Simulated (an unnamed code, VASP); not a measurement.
# BiSb in two plane-wave programs

One calculation is typed for both programs; each brings its own data sets. How far apart do they land? The cell is generated by rule, not measured, and may not be a known phase. The cell is taken from a series of runs on this material, whose earlier steps may have relaxed, scaled, displaced or heated it; both programs get it as it stands.

Calculated with the unnamed code; plane waves, with VASP 6.6.1 beside it; PBEsol.

The structure was built from a prototype and need not be the compound's stable phase.

## (1) The structure

Symmetry: P6_3/mmc, No. 194, hexagonal system. Conventional cell: a = 5.302 Å, b = 5.302 Å, c = 6.387 Å, α = 90.00°, β = 90.00°, γ = 120.00°. Bi has 5 Sb at 3.06 to 3.19 Å nearest. Nearest to Sb lie 5 Bi at 3.06 to 3.19 Å. Farther neighbours are not listed.

Structure file:

```xyz
4
Lattice="5.3021 0.0000 0.0000 -2.6510 4.5918 0.0000 0.0000 0.0000 6.3871" Properties=species:S:1:pos:R:3 pbc="T T T"
Bi    0.0000    3.0612    1.5968
Bi    2.6510    1.5306    4.7903
Sb    2.6510    1.5306    1.5968
Sb    0.0000    3.0612    4.7903
```

## (2) VASP: zone-centre phonons, PBEsol

Second derivatives magnify differences that forces hide, and they need a tight electronic threshold.

Lines of VASP's logs that name or quote its potential files are left out.

INCAR

```
SYSTEM = BiSb
PREC = Accurate
ENCUT = 500
EDIFF = 1E-08
NELM = 120
ISMEAR = 1
SIGMA = 0.15
LREAL = .FALSE.
ALGO = Normal
GGA = PS
NBANDS = 26
LORBIT = 11
LWAVE = .FALSE.
LCHARG = .FALSE.
ISIF = 2
IBRION = 8
LASPH = .TRUE.
GGA_COMPAT = .FALSE.
KPAR = 2
```

POSCAR

```
BiSb
1.0
    5.3020965773      0.0000000000      0.0000000000
   -2.6510482886      4.5917503293      0.0000000000
    0.0000000000      0.0000000000      6.3871077809
Bi Sb
2 2
Direct
    0.3333333333      0.6666666667      0.2500000000
    0.6666666667      0.3333333333      0.7500000000
    0.6666666667      0.3333333333      0.2500000000
    0.3333333333      0.6666666667      0.7500000000
```

KPOINTS

```
Automatic mesh
0
Gamma
10 10 6
0 0 0
```

PAW data sets: Bi_d and Sb (PBE family, release 64).

On the command line:

```
mpirun -np 2 vasp_std
```

Numbers of over 12 decimals in the logs are rounded to 6 here.

The program printed:

```text
[banner, memory and clock lines left out]
running    2 mpi-ranks, on    1 nodes
 distrk:  each k-point on    1 cores,    2 groups
 distr:  one band on    1 cores,    1 groups

 POSCAR found type information on POSCAR BiSb
 POSCAR found :  2 types and       4 ions
|                                                                             |
|               ----> ADVICE to this user running VASP <----                  |
|                                                                             |
|     You enforced a specific xc type in the INCAR file but a different       |
|     [... a line on the potential file left out ...]
|     I HOPE YOU KNOW WHAT YOU ARE DOING!                                     |
|                                                                             |

 LDA part: xc-table for (Slater+PW92), standard interpolation
 POSCAR, INCAR and KPOINTS ok, starting setup
 FFT: planning ... GRIDC
 FFT: planning ... GRID_SOFT
 FFT: planning ... GRID
 WAVECAR not read
 entering main loop
       N       E                     dE             d eps       ncg     rms          rms(c)
DAV:   1     0.365464315331E+03    0.36546E+03   -0.18634E+04  3016   0.145E+03
DAV:   2     0.158316326188E+02   -0.34963E+03   -0.34473E+03  3208   0.377E+02
DAV:   3    -0.159720382905E+02   -0.31804E+02   -0.31107E+02  3606   0.135E+02
DAV:   4    -0.171001885751E+02   -0.11282E+01   -0.11245E+01  3544   0.282E+01
DAV:   5    -0.171422172080E+02   -0.42029E-01   -0.42023E-01  3942   0.505E+00    0.282E+00
DAV:   6    -0.170359210226E+02    0.10630E+00   -0.31721E-01  3502   0.272E+00    0.153E+00
DAV:   7    -0.170204734588E+02    0.15448E-01   -0.50169E-02  3614   0.108E+00    0.807E-01
DAV:   8    -0.170178226961E+02    0.26508E-02   -0.13546E-02  3444   0.566E-01    0.950E-02
DAV:   9    -0.170179171703E+02   -0.94474E-04   -0.11846E-03  3354   0.174E-01    0.466E-02
DAV:  10    -0.170182540850E+02   -0.33691E-03   -0.51415E-04  3086   0.104E-01    0.192E-02
DAV:  11    -0.170182588345E+02   -0.47495E-05   -0.21819E-05  3792   0.238E-02    0.105E-02
DAV:  12    -0.170182692929E+02   -0.10458E-04   -0.22127E-05  3066   0.192E-02    0.125E-03
DAV:  13    -0.170182694157E+02   -0.12276E-06   -0.41779E-07  4040   0.434E-03    0.629E-04
DAV:  14    -0.170182696316E+02   -0.21586E-06   -0.12642E-07  2628   0.137E-03    0.196E-04
DAV:  15    -0.170182696827E+02   -0.51166E-07   -0.10042E-08  2452   0.678E-04    0.113E-04
DAV:  16    -0.170182696818E+02    0.87857E-09   -0.11246E-09  1694   0.310E-04
   1 F= -.17018270E+02 E0= -.17017754E+02  d E =-.154661E-02
 Linear response reoptimize wavefunctions to high precision
DAV:   1    -0.170182696791E+02    0.27203E-08   -0.32554E-10  1736   0.159E-04
DAV:   2    -0.170182696792E+02   -0.26375E-10   -0.11682E-10  1644   0.108E-04
 Linear response DOF=           4
 Linear response progress:
  Degree of freedom:   1/  4
       N       E                     dE             d eps       ncg     rms          rms(c)
RMM:   1    -0.334387000528E+00   -0.33439E+00    0.20321E-01 14293   0.800E+00
RMM:   2    -0.342206950348E+00   -0.78199E-02   -0.20422E-02 17313   0.926E-01    0.338E-02
RMM:   3    -0.342272078322E+00   -0.65128E-04   -0.16378E-03 20433   0.279E-01    0.211E-02
RMM:   4    -0.342171843034E+00    0.10024E-03   -0.11208E-04 20767   0.811E-02    0.473E-03
RMM:   5    -0.342190021253E+00   -0.18178E-04   -0.15915E-05 21015   0.272E-02    0.222E-03
RMM:   6    -0.342205326750E+00   -0.15305E-04   -0.24162E-06 20631   0.109E-02    0.704E-04
RMM:   7    -0.342210934784E+00   -0.56080E-05   -0.15702E-06 20634   0.458E-03    0.284E-04
RMM:   8    -0.342207290739E+00    0.36440E-05    0.46262E-07 20828   0.186E-03    0.672E-05
RMM:   9    -0.342206726029E+00    0.56471E-06   -0.39318E-07 21273   0.690E-04    0.211E-05
RMM:  10    -0.342206716938E+00    0.90911E-08   -0.99390E-08 21467   0.363E-04    0.594E-06
 first order change of Fermi-energy  -0.86298E-04
 force on displaced ion       1 direction 1 :  -3.260   0.000   0.000
 Linear response progress:
  Degree of freedom:   2/  4
       N       E                     dE             d eps       ncg     rms          rms(c)
RMM:   1    -0.341868274275E+00   -0.34187E+00    0.22520E-01  4987   0.794E+00
RMM:   2    -0.349174633803E+00   -0.73064E-02   -0.23802E-02  5959   0.889E-01    0.467E-02
RMM:   3    -0.348689471361E+00    0.48516E-03   -0.66039E-04  7030   0.258E-01    0.274E-02
RMM:   4    -0.348604825421E+00    0.84646E-04   -0.14672E-05  6836   0.777E-02    0.496E-03
RMM:   5    -0.348617659469E+00   -0.12834E-04    0.14373E-04  7047   0.268E-02    0.212E-03
RMM:   6    -0.348644479378E+00   -0.26820E-04   -0.13154E-05  7016   0.976E-03    0.740E-04
RMM:   7    -0.348644306705E+00    0.17267E-06    0.20748E-05  6808   0.434E-03    0.257E-04
RMM:   8    -0.348642666522E+00    0.16402E-05    0.64227E-07  6654   0.205E-03    0.638E-05
RMM:   9    -0.348642987097E+00   -0.32058E-06   -0.26947E-06  7062   0.839E-04    0.385E-05
RMM:  10    -0.348642556949E+00    0.43015E-06    0.30466E-07  7031   0.417E-04    0.150E-05
RMM:  11    -0.348642636641E+00   -0.79692E-07   -0.13993E-07  7112   0.245E-04    0.732E-06
RMM:  12    -0.348642555731E+00    0.80910E-07    0.78685E-07  7287   0.170E-04    0.250E-06
RMM:  13    -0.348642501042E+00    0.54689E-07    0.74684E-07  7142   0.132E-04    0.135E-06
RMM:  14    -0.348642538570E+00   -0.37528E-07    0.13625E-07  7060   0.112E-04    0.840E-07
RMM:  15    -0.348642526049E+00    0.12521E-07    0.15776E-07  6780   0.101E-04    0.660E-07
RMM:  16    -0.348642527608E+00   -0.15589E-08    0.54410E-08  6444   0.959E-05    0.494E-07
 first order change of Fermi-energy   0.22213E-03
 force on displaced ion       1 direction 3 :  -0.000   0.000  -0.818
 Linear response progress:
  Degree of freedom:   3/  4
       N       E                     dE             d eps       ncg     rms          rms(c)
RMM:   1    -0.298020570759E-01   -0.29802E-01    0.23417E-02 18176   0.903E-01
RMM:   2    -0.281258327230E-01    0.16762E-02   -0.32529E-03 16998   0.262E-01    0.376E-02
RMM:   3    -0.281957109999E-01   -0.69878E-04   -0.28857E-04 20402   0.893E-02    0.184E-02
RMM:   4    -0.282546777201E-01   -0.58967E-04   -0.37112E-05 20291   0.345E-02    0.525E-03
RMM:   5    -0.282742701847E-01   -0.19592E-04   -0.65391E-06 21546   0.138E-02    0.232E-03
RMM:   6    -0.282696567912E-01    0.46134E-05   -0.15415E-07 20961   0.309E-03    0.732E-04
RMM:   7    -0.282697271666E-01   -0.70375E-07   -0.24564E-08 21291   0.959E-04    0.269E-04
RMM:   8    -0.282702652021E-01   -0.53804E-06   -0.14943E-08 20732   0.459E-04    0.417E-05
RMM:   9    -0.282703534780E-01   -0.88276E-07    0.83399E-08 21505   0.173E-04    0.281E-05
RMM:  10    -0.282704329419E-01   -0.79464E-07    0.10504E-09 21633   0.825E-05    0.566E-06
RMM:  11    -0.282704388719E-01   -0.59299E-08   -0.45669E-09 21692   0.438E-05    0.986E-07
 first order change of Fermi-energy   0.76431E-04
 force on displaced ion       3 direction 1 :  -3.210   0.002   0.000
 Linear response progress:
  Degree of freedom:   4/  4
       N       E                     dE             d eps       ncg     rms          rms(c)
RMM:   1    -0.326138818799E-01   -0.32614E-01    0.27870E-02  6015   0.873E-01
RMM:   2    -0.313143758318E-01    0.12995E-02   -0.32344E-03  6299   0.215E-01    0.493E-02
RMM:   3    -0.313612230032E-01   -0.46847E-04   -0.22376E-04  6982   0.744E-02    0.290E-02
RMM:   4    -0.314770238784E-01   -0.11580E-03   -0.22212E-05  6736   0.356E-02    0.464E-03
RMM:   5    -0.314954204143E-01   -0.18397E-04    0.13054E-06  7353   0.110E-02    0.227E-03
RMM:   6    -0.314953525557E-01    0.67859E-07   -0.93040E-08  6902   0.263E-03    0.623E-04
RMM:   7    -0.314937248450E-01    0.16277E-05    0.22733E-07  7354   0.831E-04    0.172E-04
RMM:   8    -0.314933468817E-01    0.37796E-06    0.10480E-07  6929   0.320E-04    0.418E-05
RMM:   9    -0.314934130269E-01   -0.66145E-07    0.15793E-07  7203   0.148E-04    0.102E-05
RMM:  10    -0.314934699529E-01   -0.56926E-07    0.96660E-08  6917   0.735E-05    0.611E-06
RMM:  11    -0.314934997261E-01   -0.29773E-07   -0.23158E-09  7354   0.467E-05    0.216E-06
RMM:  12    -0.314934901755E-01    0.95506E-08   -0.36248E-08  6761   0.352E-05    0.959E-07
 first order change of Fermi-energy  -0.77106E-04
 force on displaced ion       3 direction 3 :  -0.000   0.000  -0.761
 Linear response finished
```

OUTCAR, selected parts (step 2):

```text
ion  position               nearest neighbor table
   1  0.333  0.667  0.250-   3 3.06   3 3.06   3 3.06   4 3.19   4 3.19
   2  0.667  0.333  0.750-   4 3.06   4 3.06   4 3.06   3 3.19   3 3.19
   3  0.667  0.333  0.250-   1 3.06   1 3.06   1 3.06   2 3.19   2 3.19
   4  0.333  0.667  0.750-   2 3.06   2 3.06   2 3.06   1 3.19   1 3.19

  LATTYP: Found a hexagonal cell.
 ALAT       =     5.3020965773
 C/A-ratio  =     1.2046381441

 Subroutine GETGRP returns: Found 24 space group operations
 (whereof 12 operations were pure point group operations)

The static configuration has the point symmetry D_3d.
 The point group associated with its full space group is D_6h.

 Found     56 irreducible k-points:

   k-points           NKPTS =     56   k-points in BZ     NKDIM =     56   number of bands    NBANDS=     26

   dimension x,y,z NGX =    40 NGY =   40 NGZ =   48
   dimension x,y,z NGXF=    80 NGYF=   80 NGZF=   96

   ENCUT  =  500.0 eV  36.75 Ry    6.06 a.u.   9.67  9.67 11.65*2*pi/ulx,y,z

   NELECT =      40.0000    total number of electrons

 k-points in reciprocal lattice and weights: Automatic mesh
   0.00000000  0.00000000  0.00000000       0.002
   0.10000000  0.00000000  0.00000000       0.010
   0.20000000  0.00000000  0.00000000       0.010
   0.30000000  0.00000000  0.00000000       0.010
   0.40000000  0.00000000  0.00000000       0.010
   0.50000000  0.00000000  0.00000000       0.005
   0.10000000  0.10000000  0.00000000       0.010
   0.20000000  0.10000000  0.00000000       0.020
   0.30000000  0.10000000  0.00000000       0.020
[...]
0.40000000  0.20000000  0.50000000       0.010
   0.30000000  0.30000000  0.50000000       0.010

 average (electrostatic) potential at core
       1-105.8779       2-105.8779       3 -87.4880       4 -87.4880

  Total       -0.0094967     -0.0094967     -0.0130011     -0.0000000      0.0000000      0.0000000
  in kB       -0.0978481     -0.0978481     -0.1339552     -0.0000000      0.0000000      0.0000000
  external PRESSURE =      -0.1098838 kB  Pullay stress =       0.0000000 kB

  energy-cutoff  :      500.00
  volume of cell :      155.50
      direct lattice vectors                 reciprocal lattice vectors
     5.302096577  0.000000000  0.000000000     0.188604637  0.108890938  0.000000000
    -2.651048289  4.591750329  0.000000000     0.000000000  0.217781876  0.000000000
     0.000000000  0.000000000  6.387107781     0.000000000  0.000000000  0.156565387

 POSITION                                       TOTAL-FORCE (eV/Angst)
 -----------------------------------------------------------------------------------
     -0.00000      3.06117      1.59678         0.000000     -0.000000      0.000000
      2.65105      1.53058      4.79033         0.000000      0.000000     -0.000000
      2.65105      1.53058      1.59678        -0.000000      0.000000      0.000000
     -0.00000      3.06117      4.79033        -0.000000     -0.000000      0.000000
 -----------------------------------------------------------------------------------
    total drift:                               -0.000000      0.000000     -0.000000

 Eigenvectors and eigenvalues of the dynamical matrix
 ----------------------------------------------------

   1 f  =    3.562204 THz    22.381990 2PiTHz  118.822346 cm-1    14.732087 meV
             X         Y         Z           dx          dy          dz
     -0.000000  3.061167  1.596777    -0.186772   -0.386638   -0.000000
      2.651048  1.530583  4.790331    -0.186772   -0.386638    0.000000
      2.651048  1.530583  1.596777     0.244372    0.505876   -0.000000
     -0.000000  3.061167  4.790331     0.244372    0.505876   -0.000000

   2 f  =    3.562204 THz    22.381990 2PiTHz  118.822346 cm-1    14.732087 meV
             X         Y         Z           dx          dy          dz
     -0.000000  3.061167  1.596777    -0.386638    0.186772    0.000000
      2.651048  1.530583  4.790331    -0.386638    0.186772   -0.000000
      2.651048  1.530583  1.596777     0.505876   -0.244372    0.000000
     -0.000000  3.061167  4.790331     0.505876   -0.244372    0.000000

   3 f  =    3.028378 THz    19.027859 2PiTHz  101.015809 cm-1    12.524358 meV
             X         Y         Z           dx          dy          dz
     -0.000000  3.061167  1.596777     0.000000    0.000000   -0.402433
      2.651048  1.530583  4.790331    -0.000000   -0.000000    0.402433
      2.651048  1.530583  1.596777    -0.000000   -0.000000   -0.581418
     -0.000000  3.061167  4.790331     0.000000    0.000000    0.581418

   4 f  =    2.842422 THz    17.859467 2PiTHz   94.813008 cm-1    11.755310 meV
             X         Y         Z           dx          dy          dz
     -0.000000  3.061167  1.596777     0.190654    0.394673    0.000000
      2.651048  1.530583  4.790331    -0.190654   -0.394673   -0.000000
      2.651048  1.530583  1.596777    -0.241356   -0.499632    0.000000
     -0.000000  3.061167  4.790331     0.241356    0.499632   -0.000000

   5 f  =    2.842422 THz    17.859467 2PiTHz   94.813008 cm-1    11.755310 meV
             X         Y         Z           dx          dy          dz
     -0.000000  3.061167  1.596777    -0.394673    0.190654    0.000000
      2.651048  1.530583  4.790331     0.394673   -0.190654   -0.000000
      2.651048  1.530583  1.596777     0.499632   -0.241356    0.000000
     -0.000000  3.061167  4.790331    -0.499632    0.241356   -0.000000

   6 f  =    1.230748 THz     7.733018 2PiTHz   41.053336 cm-1     5.089963 meV
             X         Y         Z           dx          dy          dz
     -0.000000  3.061167  1.596777     0.000000   -0.000000    0.581418
      2.651048  1.530583  4.790331     0.000000   -0.000000   -0.581418
      2.651048  1.530583  1.596777     0.000000   -0.000000   -0.402433
     -0.000000  3.061167  4.790331     0.000000   -0.000000    0.402433

   7 f  =    0.009909 THz     0.062263 2PiTHz    0.330543 cm-1     0.040982 meV
             X         Y         Z           dx          dy          dz
     -0.000000  3.061167  1.596777    -0.000000    0.000000    0.563856
      2.651048  1.530583  4.790331    -0.000000    0.000000    0.563856
      2.651048  1.530583  1.596777    -0.000000    0.000000    0.426692
     -0.000000  3.061167  4.790331    -0.000000    0.000000    0.426692

   8 f/i=    0.002287 THz     0.014371 2PiTHz    0.076292 cm-1     0.009459 meV
             X         Y         Z           dx          dy          dz
     -0.000000  3.061167  1.596777     0.032263   -0.560880    0.000000
      2.651048  1.530583  4.790331     0.032263   -0.560880    0.000000
      2.651048  1.530583  1.596777     0.024658   -0.428677    0.000000
     -0.000000  3.061167  4.790331     0.024658   -0.428677    0.000000

   9 f/i=    0.002287 THz     0.014371 2PiTHz    0.076292 cm-1     0.009459 meV
             X         Y         Z           dx          dy          dz
     -0.000000  3.061167  1.596777     0.560880    0.032263    0.000000
      2.651048  1.530583  4.790331     0.560880    0.032263    0.000000
      2.651048  1.530583  1.596777     0.428677    0.024658    0.000000
     -0.000000  3.061167  4.790331     0.428677    0.024658    0.000000

  10 f/i=    0.505319 THz     3.175012 2PiTHz   16.855623 cm-1     2.089830 meV
             X         Y         Z           dx          dy          dz
     -0.000000  3.061167  1.596777     0.499661   -0.241296   -0.000000
      2.651048  1.530583  4.790331    -0.499661    0.241296   -0.000000
      2.651048  1.530583  1.596777     0.394696   -0.190606   -0.000000
     -0.000000  3.061167  4.790331    -0.394696    0.190606   -0.000000

  11 f/i=    0.505319 THz     3.175012 2PiTHz   16.855623 cm-1     2.089830 meV
             X         Y         Z           dx          dy          dz
     -0.000000  3.061167  1.596777    -0.241296   -0.499661   -0.000000
      2.651048  1.530583  4.790331     0.241296    0.499661   -0.000000
      2.651048  1.530583  1.596777    -0.190606   -0.394696   -0.000000
     -0.000000  3.061167  4.790331     0.190606    0.394696   -0.000000

  12 f/i=    2.391103 THz    15.023744 2PiTHz   79.758616 cm-1     9.888804 meV
             X         Y         Z           dx          dy          dz
     -0.000000  3.061167  1.596777    -0.000000   -0.000000   -0.426692
      2.651048  1.530583  4.790331    -0.000000   -0.000000   -0.426692
      2.651048  1.530583  1.596777     0.000000    0.000000    0.563856
     -0.000000  3.061167  4.790331    -0.000000   -0.000000    0.563856

 ELASTIC MODULI CONTR FROM IONIC RELAXATION (kBar)
 Direction    XX          YY          ZZ          XY          YZ          ZX
 --------------------------------------------------------------------------------
 XX         -91.2265     91.2265      0.0000     -0.0000      0.0000     -0.0000
 YY          91.2265    -91.2265     -0.0000     -0.0000      0.0000      0.0000
 ZZ           0.0000     -0.0000     -0.0000      0.0000      0.0000     -0.0000
 XY          -0.0000     -0.0000      0.0000    -91.2265      0.0000     -0.0000
 YZ           0.0000      0.0000      0.0000      0.0000      0.0000      0.0000
 ZX          -0.0000      0.0000     -0.0000     -0.0000      0.0000     -0.0000
 --------------------------------------------------------------------------------
```

(Part 1 of 2 ends here.)

[Lines on the potential files, build, host, timing and source positions are cut from VASP's logs without a mark.]

[Logs are printed without paths, hosts, clocks, repeated set-up lines and the standing remarks that a program may print on its own settings, such as how far it seeks lower states.]

[Hosts, paths, dates, database ids (printed as entryN), source tags and the programs' standing remarks are cut or masked in the printed files.]

[VASP runs that did not converge can be left out without a line of their own.]
